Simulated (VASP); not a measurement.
All values below come from LDA (Ceperley-Alder, Perdew-Zunger), VASP's LDA PAW potentials (set 64) (plane waves; VASP 6.6.1).

The input files of a VASP run:

### INCAR
```
NSW  =  60
EDIFF  =  1E-6   # SCF stop (eV)
LWAVE  =  .FALSE.
ENCUT  =  520
ISIF  =  3   # ions, shape and volume
NELM  =  100   # most electronic steps
SYSTEM  =  Ti4AlN3
LCHARG  =  .FALSE.
EDIFFG  =  -0.02
LREAL  =  Auto   # projection in real space or not
IBRION  =  2
ALGO  =  Normal   # blocked Davidson
LMAXMIX  =  4   # l cut-off of mixed one-centre charges
SIGMA  =  0.1   # width (eV)
ISMEAR  =  1
PREC  =  Accurate
LASPH  =  .TRUE.   # aspherical one-centre terms
```

POSCAR:
```
Ti4AlN3
1
    1.4713105207    -2.5483846648    -0.0000000000
    1.4713105207     2.5483846648     0.0000000000
    0.0000000000    -0.0000000000    23.0823565334
Ti Al N
8 2 6
Direct
  0.0000000000   0.0000000000   0.1538186089
  0.0000000000   1.0000000000   0.6538186089
  0.0000000000   1.0000000000   0.8461813911
  0.0000000000   0.0000000000   0.3461813911
  0.3333330000   0.6666670000   0.0536238065
  0.6666670000   0.3333330000   0.5536238065
  0.6666670000   0.3333330000   0.9463761935
  0.3333330000   0.6666670000   0.4463761935
  0.3333330000   0.6666670000   0.2500000000
  0.6666670000   0.3333330000   0.7500000000
  0.0000000000   1.0000000000   0.0000000000
  0.0000000000   1.0000000000   0.5000000000
  0.3333330000   0.6666670000   0.6054245489
  0.6666670000   0.3333330000   0.1054245489
  0.6666670000   0.3333330000   0.3945754511
  0.3333330000   0.6666670000   0.8945754511
```

### KPOINTS
```
Automatic mesh
0
Gamma
11 11 2
0 0 0
```

POTCAR, in this order: Ti_sv Al N (LDA.64 set). Program: vasp_std.

Output

**OSZICAR**
```
...
DAV:   2     0.196583547964E+03   -0.18075E+04   -0.17592E+04  5056   0.646E+02
DAV:   3    -0.152915122910E+03   -0.34950E+03   -0.34055E+03  7030   0.235E+02
DAV:   4    -0.188523995588E+03   -0.35609E+02   -0.35250E+02  7176   0.738E+01
DAV:   5    -0.190972159060E+03   -0.24482E+01   -0.24351E+01  7992   0.168E+01    0.497E+01
DAV:   6    -0.159688622736E+03    0.31284E+02   -0.25627E+02  7040   0.799E+01    0.187E+01
DAV:   7    -0.158951254271E+03    0.73737E+00   -0.38184E+01  7120   0.268E+01    0.116E+01
DAV:   8    -0.160563436705E+03   -0.16122E+01   -0.15432E+01  6955   0.413E+01    0.103E+01
DAV:   9    -0.158642347340E+03    0.19211E+01   -0.12874E+01  7491   0.169E+01    0.263E+00
DAV:  10    -0.158582585418E+03    0.59762E-01   -0.14865E+00  7480   0.836E+00    0.110E+00
DAV:  11    -0.158606313379E+03   -0.23728E-01   -0.28003E-01  7192   0.236E+00    0.655E-01
DAV:  12    -0.158599325482E+03    0.69879E-02   -0.51478E-02  7184   0.109E+00    0.366E-01
DAV:  13    -0.158601143278E+03   -0.18178E-02   -0.14334E-02  7104   0.447E-01    0.149E-01
DAV:  14    -0.158600924366E+03    0.21891E-03   -0.28258E-03  7032   0.264E-01    0.665E-02
DAV:  15    -0.158600871788E+03    0.52579E-04   -0.43475E-04  7352   0.981E-02    0.297E-02
DAV:  16    -0.158600869447E+03    0.23411E-05   -0.46174E-05  7448   0.334E-02    0.169E-02
DAV:  17    -0.158600866308E+03    0.31388E-05   -0.61649E-06  5192   0.133E-02    0.911E-03
DAV:  18    -0.158600865405E+03    0.90258E-06   -0.76674E-06  5936   0.126E-02
   1 F= -.15860087E+03 E0= -.15860214E+03  d E =-.158601E+03
       N       E                     dE             d eps       ncg     rms          rms(c)
DAV:   1    -0.158601554198E+03   -0.68789E-03   -0.69989E-01  5996   0.773E+00    0.903E-01
DAV:   2    -0.158603085851E+03   -0.15317E-02   -0.14605E-01  6064   0.209E+00    0.409E-01
DAV:   3    -0.158600944936E+03    0.21409E-02   -0.13271E-02  6618   0.568E-01    0.987E-02
DAV:   4    -0.158601104431E+03   -0.15949E-03   -0.35124E-03  7921   0.246E-01    0.848E-02
DAV:   5    -0.158601094912E+03    0.95182E-05   -0.11328E-03  7306   0.200E-01    0.554E-02
DAV:   6    -0.158601126881E+03   -0.31968E-04   -0.10204E-04  7889   0.632E-02    0.389E-02
DAV:   7    -0.158601236203E+03   -0.10932E-03   -0.12931E-04  7817   0.396E-02    0.122E-02
DAV:   8    -0.158601259551E+03   -0.23348E-04   -0.62154E-05  7153   0.220E-02    0.101E-02
DAV:   9    -0.158601262701E+03   -0.31495E-05   -0.14305E-05  5985   0.147E-02    0.407E-03
DAV:  10    -0.158601262836E+03   -0.13485E-06   -0.97383E-07  3249   0.583E-03
   2 F= -.15860126E+03 E0= -.15860255E+03  d E =-.397431E-03
       N       E                     dE             d eps       ncg     rms          rms(c)
DAV:   1    -0.158601866645E+03   -0.60394E-03   -0.12786E-01  5941   0.331E+00    0.387E-01
DAV:   2    -0.158602128122E+03   -0.26148E-03   -0.26530E-02  5976   0.893E-01    0.174E-01
DAV:   3    -0.158601740455E+03    0.38767E-03   -0.24253E-03  6665   0.249E-01    0.429E-02
DAV:   4    -0.158601784252E+03   -0.43797E-04   -0.75365E-04  7928   0.132E-01    0.449E-02
DAV:   5    -0.158601763745E+03    0.20507E-04   -0.31097E-04  7250   0.106E-01    0.230E-02
DAV:   6    -0.158601771888E+03   -0.81425E-05   -0.21921E-05  7192   0.277E-02    0.165E-02
DAV:   7    -0.158601789152E+03   -0.17265E-04   -0.16913E-05  6521   0.143E-02    0.691E-03
DAV:   8    -0.158601795470E+03   -0.63180E-05   -0.13881E-05  6280   0.104E-02    0.415E-03
DAV:   9    -0.158601796291E+03   -0.82064E-06   -0.26680E-06  4328   0.634E-03
   3 F= -.15860180E+03 E0= -.15860308E+03  d E =-.930886E-03
       N       E                     dE             d eps       ncg     rms          rms(c)
DAV:   1    -0.158597748390E+03    0.40471E-02   -0.45435E-01  6074   0.642E+00    0.291E-01
DAV:   2    -0.158603595199E+03   -0.58468E-02   -0.81884E-02  6251   0.146E+00    0.270E-01
DAV:   3    -0.158603074406E+03    0.52079E-03   -0.10550E-02  7408   0.685E-01    0.147E-01
DAV:   4    -0.158602768200E+03    0.30621E-03   -0.31510E-03  7989   0.342E-01    0.631E-02
DAV:   5    -0.158602705663E+03    0.62537E-04   -0.61655E-04  7393   0.144E-01    0.252E-02
DAV:   6    -0.158602717023E+03   -0.11360E-04   -0.11853E-04  7194   0.482E-02    0.171E-02
DAV:   7    -0.158602723842E+03   -0.68193E-05   -0.21229E-05  6896   0.202E-02    0.918E-03
DAV:   8    -0.158602727038E+03   -0.31964E-05   -0.11337E-05  6209   0.121E-02    0.292E-03
DAV:   9    -0.158602727333E+03   -0.29454E-06   -0.19876E-06  3888   0.568E-03
   4 F= -.15860273E+03 E0= -.15860400E+03  d E =-.931042E-03
       N       E                     dE             d eps       ncg     rms          rms(c)
DAV:   1    -0.158601460131E+03    0.12669E-02   -0.11599E-01  6081   0.324E+00    0.146E-01
DAV:   2    -0.158602954058E+03   -0.14939E-02   -0.20902E-02  6230   0.736E-01    0.136E-01
DAV:   3    -0.158602819092E+03    0.13497E-03   -0.26795E-03  7408   0.347E-01    0.738E-02
DAV:   4    -0.158602742523E+03    0.76569E-04   -0.80314E-04  8004   0.172E-01    0.320E-02
DAV:   5    -0.158602726551E+03    0.15972E-04   -0.15761E-04  7401   0.727E-02    0.128E-02
DAV:   6    -0.158602729550E+03   -0.29996E-05   -0.30419E-05  7122   0.243E-02    0.870E-03
DAV:   7    -0.158602731300E+03   -0.17500E-05   -0.51619E-06  5256   0.103E-02    0.462E-03
DAV:   8    -0.158602732116E+03   -0.81595E-06   -0.32378E-06  4579   0.728E-03
   5 F= -.15860273E+03 E0= -.15860399E+03  d E =-.935825E-03
       N       E                     dE             d eps       ncg     rms          rms(c)
DAV:   1    -0.158602496152E+03    0.23515E-03   -0.25157E-02  6089   0.151E+00    0.683E-02
DAV:   2    -0.158602825702E+03   -0.32955E-03   -0.45887E-03  6346   0.345E-01    0.651E-02
DAV:   3    -0.158602793234E+03    0.32468E-04   -0.58386E-04  7384   0.164E-01    0.350E-02
DAV:   4    -0.158602776801E+03    0.16433E-04   -0.17022E-04  7996   0.788E-02    0.155E-02
DAV:   5    -0.158602772901E+03    0.38997E-05   -0.34508E-05  7409   0.343E-02    0.593E-03
DAV:   6    -0.158602773401E+03   -0.50013E-06   -0.63027E-06  5629   0.115E-02
   6 F= -.15860277E+03 E0= -.15860404E+03  d E =-.977110E-03
       N       E                     dE             d eps       ncg     rms          rms(c)
DAV:   1    -0.158602770875E+03    0.20261E-05   -0.23867E-01  5809   0.389E+00    0.373E-01
DAV:   2    -0.158603653404E+03   -0.88253E-03   -0.33455E-02  6393   0.101E+00    0.224E-01
DAV:   3    -0.158603704953E+03   -0.51549E-04   -0.81853E-03  7648   0.580E-01    0.190E-01
DAV:   4    -0.158603115045E+03    0.58991E-03   -0.57059E-03  7308   0.475E-01    0.668E-02
DAV:   5    -0.158603029823E+03    0.85222E-04   -0.88592E-04  7412   0.174E-01    0.252E-02
DAV:   6    -0.158603047853E+03   -0.18030E-04   -0.13198E-04  7432   0.554E-02    0.245E-02
DAV:   7    -0.158603051657E+03   -0.38034E-05   -0.89063E-06  6675   0.129E-02    0.194E-02
DAV:   8    -0.158603066887E+03   -0.15231E-04   -0.27061E-05  6744   0.263E-02    0.814E-03
DAV:   9    -0.158603066770E+03    0.11712E-06   -0.77845E-06  5779   0.127E-02
   7 F= -.15860307E+03 E0= -.15860432E+03  d E =-.293368E-03
       N       E                     dE             d eps       ncg     rms          rms(c)
DAV:   1    -0.158603105479E+03   -0.38592E-04   -0.20065E-02  5823   0.113E+00    0.108E-01
DAV:   2    -0.158603180997E+03   -0.75518E-04   -0.28442E-03  6413   0.292E-01    0.656E-02
DAV:   3    -0.158603184196E+03   -0.31993E-05   -0.69172E-04  7648   0.170E-01    0.555E-02
DAV:   4    -0.158603134255E+03    0.49942E-04   -0.48651E-04  7322   0.136E-01    0.197E-02
DAV:   5    -0.158603126703E+03    0.75514E-05   -0.75485E-05  7389   0.511E-02    0.738E-03
DAV:   6    -0.158603128166E+03   -0.14629E-05   -0.10950E-05  6432   0.162E-02    0.705E-03
DAV:   7    -0.158603128458E+03   -0.29171E-06   -0.68433E-07  3339   0.462E-03
   8 F= -.15860313E+03 E0= -.15860438E+03  d E =-.355056E-03
```

File OUTCAR:
```
------------------------ aborting loop because EDIFF is reached ----------------------------------------
  FORCE on cell =-STRESS in cart. coord.  units (eV):
  Direction    XX          YY          ZZ          XY          YZ          ZX
  --------------------------------------------------------------------------------------
  Total        0.1855844      0.1855844      0.2097378      0.0000000      0.0000000      0.0000000
  in kB        1.7186694      1.7186695      1.9423503      0.0000000      0.0000000      0.0000000
  external PRESSURE =       1.7932297 kB  Pullay stress =       0.0000000 kB
  volume of cell :      173.01
      direct lattice vectors                 reciprocal lattice vectors
     1.471578410 -2.548848662 -0.000000000     0.339771226 -0.196167002  0.000000000
     1.471578410  2.548848662 -0.000000000     0.339771226  0.196167002 -0.000000000
     0.000000000  0.000000000 23.062284936     0.000000000  0.000000000  0.043360838
  FREE ENERGIE OF THE ION-ELECTRON SYSTEM (eV)
  ---------------------------------------------------
  free  energy   TOTEN  =      -158.6031284578 eV

  energy  without entropy=     -158.6068930795  energy(sigma->0) =     -158.60438333

 reached required accuracy - stopping structural energy minimisation
```
(Selected blocks of OUTCAR.)

CONTCAR:
```
Ti4AlN3
   1.00000000000000
     1.4715784096092626   -2.5488486620500321   -0.0000000000000000
     1.4715784096092626    2.5488486620500321   -0.0000000000000000
     0.0000000000000000    0.0000000000000000   23.0622849359125475
  Ti              Al              N
     8     2     6
Direct
     0.0000000000000000    0.0000000000000000    0.1541700106010981
     0.0000000000000000    0.0000000000000000    0.6541700106010983
     0.0000000000000000    0.0000000000000000    0.8458299893989017
     0.0000000000000000    0.0000000000000000    0.3458299893989019
     0.3333330000000032    0.6666669999999968    0.0537469956101285
     0.6666669999999968    0.3333330000000032    0.5537469956101285
     0.6666669999999968    0.3333330000000032    0.9462530043898715
     0.3333330000000032    0.6666669999999968    0.4462530043898716
     0.3333330000000032    0.6666669999999968    0.2500000000000000
     0.6666669999999968    0.3333330000000032    0.7500000000000000
     0.0000000000000000    0.0000000000000000    0.0000000000000000
     0.0000000000000000    0.0000000000000000    0.5000000000000000
     0.3333330000000032    0.6666669999999968    0.6056571046471756
     0.6666669999999968    0.3333330000000032    0.1056571046471756
     0.6666669999999968    0.3333330000000032    0.3943428953528244
     0.3333330000000032    0.6666669999999968    0.8943428953528244
```

### OUTCAR
```
 val. band max:       10.3207485110   @ k =   0.1818   0.0000   0.5000

 cond. band min:      10.4171823615   @ k =   0.0909   0.0909   0.0000


 Fermi energy:        10.4101739125

 k-point     1 :       0.0000    0.0000    0.0000
  band No.  band energies     occupation
      1     -46.5481      2.00000
      2     -46.5481      2.00000
      3     -46.4966      2.00000
      4     -46.4966      2.00000
      5     -45.7743      2.00000
      6     -45.7742      2.00000
      7     -45.7741      2.00000
      8     -45.7739      2.00000
      9     -23.5304      2.00000
     10     -23.5302      2.00000
     11     -23.2153      2.00000
     12     -23.2149      2.00000
     13     -22.9464      2.00000
     14     -22.9464      2.00000
     15     -22.9464      2.00000
     16     -22.9464      2.00000
     17     -22.9207      2.00000
     18     -22.9207      2.00000
     19     -22.9207      2.00000
     20     -22.9207      2.00000
     21     -22.4917      2.00000
     22     -22.4878      2.00000
     23     -22.4563      2.00000
     24     -22.4526      2.00000
     25     -22.1809      2.00000
     26     -22.1809      2.00000
     27     -22.1809      2.00000
     28     -22.1809      2.00000
     29     -22.1808      2.00000
     30     -22.1808      2.00000
     31     -22.1808      2.00000
     32     -22.1808      2.00000
     33      -6.2848      2.00000
     34      -6.2821      2.00000
     35      -5.4819      2.00000
     36      -5.4749      2.00000
     37      -4.4173      2.00000
     38      -4.4117      2.00000
     39       1.8159      2.00000
     40       1.9575      2.00000
     41       2.5862      2.00000
     42       2.9563      2.00000
     43       3.9161      2.00000
     44       4.3405      2.00000
     45       5.0662      2.00000
     46       5.0662      2.00000
     47       5.0665      2.00000
     48       5.0665      2.00000
     49       5.7405      2.00000
     50       5.7406      2.00000
     51       5.7412      2.00000
...
```

The compound is Ti4AlN3 in the sg194 structure. This run relaxes it. Symmetry was kept, so distortions that lower it aren't found. The start is the result of an earlier pass.
